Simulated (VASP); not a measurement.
Here is a VASP 6.6.1 calculation.

Contents of INCAR:

```
  PREC = Accurate
  ENCUT = 400
  EDIFF = 1E-7
  ISMEAR = 0
  SIGMA = 0.05
  LREAL = Auto
  LASPH = T
  NELM = 100
  ALGO = Fast
  ISIF = 2
  LWAVE = F
  LCHARG = F
  GGA = PE
  IVDW = 12
  ISYM = 0
```

KPOINTS

```
regular mesh
0
Gamma
  3 2 1
```

Contents of POSCAR:

```
Ga20As20CO
1.0
    7.9945492681      0.0000000000      0.0000000000
    0.0000000000     11.3060000000      0.0000000000
    0.0000000000      0.0000000000     23.4945492681
Ga As C O
20 20 1 1
Direct
    0.0000000000      0.0000000000      0.1064076596
    0.7500000000      0.2500000000      0.1914757872
    0.2500000000      0.2500000000      0.1914757872
    0.5000000000      0.0000000000      0.1064076596
    0.5000000000      0.0000000000      0.2765439149
    0.2500000000      0.2500000000      0.3616120426
    0.7500000000      0.2500000000      0.3616120426
    0.0000000000      0.0000000000      0.2765439149
    0.0000000000      0.0000000000      0.4466801703
    0.5000000000      0.0000000000      0.4466801703
    0.0000000000      0.5000000000      0.1064076596
    0.7500000000      0.7500000000      0.1914757872
    0.2500000000      0.7500000000      0.1914757872
    0.5000000000      0.5000000000      0.1064076596
    0.5000000000      0.5000000000      0.2765439149
    0.2500000000      0.7500000000      0.3616120426
    0.7500000000      0.7500000000      0.3616120426
    0.0000000000      0.5000000000      0.2765439149
    0.0000000000      0.5000000000      0.4466801703
    0.5000000000      0.5000000000      0.4466801703
    0.0000000000      0.3750000000      0.1914757872
    0.5000000000      0.3750000000      0.1914757872
    0.7500000000      0.1250000000      0.1064076596
    0.2500000000      0.1250000000      0.1064076596
    0.5000000000      0.3750000000      0.3616120426
    0.0000000000      0.3750000000      0.3616120426
    0.2500000000      0.1250000000      0.2765439149
    0.7500000000      0.1250000000      0.2765439149
    0.7500000000      0.1250000000      0.4466801703
    0.2500000000      0.1250000000      0.4466801703
    0.0000000000      0.8750000000      0.1914757872
    0.5000000000      0.8750000000      0.1914757872
    0.7500000000      0.6250000000      0.1064076596
    0.2500000000      0.6250000000      0.1064076596
    0.5000000000      0.8750000000      0.3616120426
    0.0000000000      0.8750000000      0.3616120426
    0.2500000000      0.6250000000      0.2765439149
    0.7500000000      0.6250000000      0.2765439149
    0.7500000000      0.6250000000      0.4466801703
    0.2500000000      0.6250000000      0.4466801703
    0.5000000000      0.5000000000      0.5410680206
    0.5000000000      0.5000000000      0.5890503510
```

Potentials or basis: VASP PAW PBE potentials, release 64 (Ga_d, As, C, O).

The run is started by

```bash
$ cat potpaw_PBE.64/Ga_d/POTCAR potpaw_PBE.64/As/POTCAR potpaw_PBE.64/C/POTCAR potpaw_PBE.64/O/POTCAR > POTCAR
$ mpirun -np 8 vasp_std > vasp.out
```

(1) Estimate the largest force.

(2) Estimate the dispersion energy per atom.

(3) What does it give for the band gap on the k mesh?

Results:

(1) 2.624 eV/Å.

(2) -0.240 eV.

(3) none (metal or under the smearing width).

Caveat: the standard files for N, O and F lose accuracy on very short bonds.

The PBE+D3(BJ) single point behind this (42 atoms in its input) took 9 min on 8 MPI ranks of Intel Xeon 6975P-C (Granite Rapids). The host was shared, so the time is rough.
